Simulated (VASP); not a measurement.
```xyz
1
Lattice="-3.0500 3.0500 3.0500 3.0500 -3.0500 3.0500 3.0500 3.0500 -3.0500" Properties=species:S:1:pos:R:3 pbc="T T T"
Cs     0.0000     0.0000     0.0000
```

The numbers are results of PW91 GGA, VASP's PBE PAW potentials (set 64) (plane waves; VASP), not measurements. Numerical set-up: 520 eV cut-off, 8×8×8 Γ-centred mesh, first-order Methfessel-Paxton smearing of 0.10 eV, potentials Cs_sv.

Question: The ions, cell shape and volume are relaxed. Predict the relaxed structure.

Answer: 
```xyz
1
Lattice="-3.0671 3.0671 3.0671 3.0671 -3.0671 3.0671 3.0671 3.0671 -3.0671" Properties=species:S:1:pos:R:3 pbc="T T T"
Cs     0.0000     0.0000     0.0000
```
Space group Im-3m (229), at a tolerance of 0.03 Å.

Question: How do energy and volume change from the first to the last step?

Answer: The energy (σ→0) changes by -0.3 meV/atom and the volume by +1.7 %, in 3 ionic steps.

The compound is Cs in the bcc structure. This run relaxes it. Symmetry was kept, so distortions that lower it aren't found.
